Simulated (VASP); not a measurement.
VASP runs on MoSe2 (space group P6_3/mmc) share one base input (PBE GGA, plane waves, VASP's PBE PAW potentials (set 64)) and change the settings named in each case.

POSCAR:
```
MoSe2
1
    3.3489900000     0.0000000000     0.0000000000
   -1.6744950000     2.9003100000     0.0000000000
    0.0000000000     0.0000000000    13.9927480000
Mo Se
2 4
Direct
  0.0000000000   0.0000000000   0.2500000000
  0.0000000000   0.0000000000   0.7500000000
  0.3333330000   0.6666670000   0.3689500000
  0.6666670000   0.3333330000   0.6310500000
  0.6666670000   0.3333330000   0.8689500000
  0.3333330000   0.6666670000   0.1310500000
```

File KPOINTS:
```
Automatic mesh
0
Gamma
  7 7 2
```

### INCAR
```
! general
SYSTEM  = MoSe2
PREC    = Accurate
ENCUT   = 300
LREAL   = .False.
LASPH   = .True.

! electronic loop
EDIFF   = 1E-6
NELM    = 100
ALGO    = Normal
LMAXMIX = 4

! smearing
ISMEAR  = 0
SIGMA   = 0.01

! functional
GGA     = PE

! ions
ISIF    = 2

! output
LWAVE   = .False.
LCHARG  = .False.
```

POTCAR, in this order: Mo_sv Se (PBE.64 set). Program: vasp_std.

| change | E(σ→0) (eV/atom) | pressure (GPa) |
|---|---|---|
| base run | -6.6577 | -1.08 |
| GGA removed, POTCAR Mo_sv Se (LDA.64 set) | -7.4942 | -7.11 |
| GGA_COMPAT = .FALSE., LNONCOLLINEAR = .TRUE., LSORBIT = .TRUE., MAGMOM = 0.0 0.0 0.0 0.0 0.0 0.0 0.0 0.0 0.0 0.0 0.0 0.0 0.0 0.0 0.0 0.0 0.0 0.0, program vasp_ncl | -6.7042 | [?] |
| KPOINTS 4×4×1 Γ-centred mesh | -6.6731 | -1.28 |
| LDAU = .TRUE., LDAUJ = 0 0, LDAUL = 2 -1, LDAUTYPE = 2, LDAUU = 8.0 0 | -3.5094 | 3.14 |

Complete the blanks.

- GGA_COMPAT = .FALSE., LNONCOLLINEAR = .TRUE., LSORBIT = .TRUE., MAGMOM = 0.0 0.0 0.0 0.0 0.0 0.0 0.0 0.0 0.0 0.0 0.0 0.0 0.0 0.0 0.0 0.0 0.0 0.0, program vasp_ncl, pressure (GPa): -1.04

Energies of different potentials or functionals have different zeros.  At 300 eV the pressure can carry a Pulay error.

Left out are runs that ran out of time, are held back, or changed the cell or the kind of run, fixed moments of cells without a moment, rows past the twelfth, gaps on odd meshes, pressures of charged cells and columns that move by less than the noise.

The structure comes from a computed database's MoSe2 entry; how it stands against other phases isn't given here. The cell was not relaxed at this level, its lattice was scaled by up to 2.5 %.
